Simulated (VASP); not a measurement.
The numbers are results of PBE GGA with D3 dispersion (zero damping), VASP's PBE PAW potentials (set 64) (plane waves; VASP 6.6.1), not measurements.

VASP input:

**INCAR**
```
! general
SYSTEM   =  HgSe
PREC     =  Accurate
ENCUT    =  520
LREAL    =  .False.   ! projection in real space or not
LASPH    =  .True.   ! aspherical one-centre terms

! electronic loop
EDIFF    =  1E-7   ! SCF stop (eV)
NELM     =  100   ! most electronic steps
ALGO     =  Normal   ! blocked Davidson
LMAXMIX  =  6

! smearing
ISMEAR   =  -5   ! tetrahedra, Bloechl

! functional
GGA      =  PE   ! PBE
IVDW     =  11   ! D3, zero damping

! ions
ISIF     =  2   ! forces and stress, cell fixed

! output
LWAVE    =  .False.
LCHARG   =  .True.
LORBIT   =  11
NEDOS    =  601
```

POSCAR:
```
HgSe
4.3629970
  0.0000000000   0.7071067592   0.7071067592
  0.7071067592   0.0000000000   0.7071067592
  0.7071067592   0.7071067592   0.0000000000
Hg Se
1 1
Cart
  0.0000000000   0.0000000000   0.0000000000
  0.3535533796   0.3535533796   0.3535533796
```

### KPOINTS
```
Automatic mesh
0
Gamma
12 12 12
0 0 0
```

POTCAR, in this order: Hg Se (PBE.64 set). Program: vasp_std.

Task: What will the output report for the number of irreducible k-points (NKPTS), largest plane-wave count, number of space-group operations, FFT grid (NGX, NGY, NGZ)?

Result: 
* **number of irreducible k-points (NKPTS)**: 72
* **largest plane-wave count**: 1604
* **number of space-group operations**: 24
* **FFT grid (NGX, NGY, NGZ)**: 32 × 32 × 32

The compound is HgSe in the zinc blende structure. It was relaxed first.
